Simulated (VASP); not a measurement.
An input for Quantum ESPRESSO's pw.x (written as the equivalent of a VASP run, and not itself run):

```
&CONTROL
  calculation = 'scf'
  pseudo_dir = './pseudo'
  outdir = './out'
  tprnfor = .true.
  tstress = .true.
/
&SYSTEM
  ibrav = 0
  nat = 4
  ntyp = 2
  ecutwfc = 84
  occupations = 'smearing'
  smearing = 'fermi-dirac'
  degauss = 0.00735
  input_dft = 'pbesol'
  noncolin = .true.
  lspinorb = .true.
/
&ELECTRONS
  conv_thr = 7.3e-08
  electron_maxstep = 100
/
ATOMIC_SPECIES
  Mg 24.305 Mg.upf
  Pd 106.420 Pd.upf
CELL_PARAMETERS angstrom
     3.9647630    0.0000000    0.0000000
     0.0000000    3.9647630    0.0000000
     0.0000000    0.0000000    3.9647630
ATOMIC_POSITIONS crystal
  Mg   0.0000000  0.0000000  0.0000000
  Pd   0.0000000  0.5000000  0.5000000
  Pd   0.5000000  0.0000000  0.5000000
  Pd   0.5000000  0.5000000  0.0000000
K_POINTS automatic
  7 7 7 0 0 0
```

### Question
Translate this input to VASP (INCAR, KPOINTS, POSCAR, choice of POTCAR).

### Answer
Several could match; the one computed here: 
### POSCAR
```
MgPd3
1
    3.9647630000     0.0000000000     0.0000000000
    0.0000000000     3.9647630000     0.0000000000
    0.0000000000     0.0000000000     3.9647630000
Mg Pd
1 3
Direct
  0.0000000000   0.0000000000   0.0000000000
  0.0000000000   0.5000000000   0.5000000000
  0.5000000000   0.0000000000   0.5000000000
  0.5000000000   0.5000000000   0.0000000000
```

INCAR:
```
ISMEAR = -1
LREAL = .FALSE.   ! projection in real space or not
LNONCOLLINEAR = .TRUE.
SYSTEM = MgPd3
LMAXMIX = 4
MAGMOM = 12*0.0
ENCUT = 300
EDIFF = 1E-6   ! SCF stop (eV)
GGA = PS
LORBIT = 11   ! lm-projected
LSORBIT = .TRUE.
ISIF = 2   ! forces and stress, cell fixed
ALGO = Normal   ! blocked Davidson
GGA_COMPAT = .FALSE.
LASPH = .TRUE.   ! aspherical one-centre terms
LWAVE = .FALSE.
NELM = 100   ! most electronic steps
LCHARG = .FALSE.
SIGMA = 0.1   ! width (eV)
PREC = Accurate
```

**KPOINTS**
```
K-points
0
gamma
 7 7 7
0 0 0
```

POTCAR, in this order: Mg Pd (PBE.64 set). Program: vasp_ncl.

What does not carry over: the potentials are each code's own (VASP's PAW set, PseudoDojo norm-conserving files, fully relativistic, in pw.x), so ENCUT and ecutwfc are chosen apart and not converted; conv_thr bounds pw.x's estimated SCF error, while EDIFF bounds the energy change between steps.

The structure comes from a computed database's MgPd3 entry (Pm-3m); how it stands against other phases isn't given here. The cell was not relaxed at this level. The run is one of a series of settings (GGA_COMPAT = .FALSE., LNONCOLLINEAR = .TRUE., LSORBIT = .TRUE., MAGMOM = 0.0 0.0 0.0 0.0 0.0 0.0 0.0 0.0 0.0 0.0 0.0 0.0, program vasp_ncl against the base run), some of them coarse on purpose.
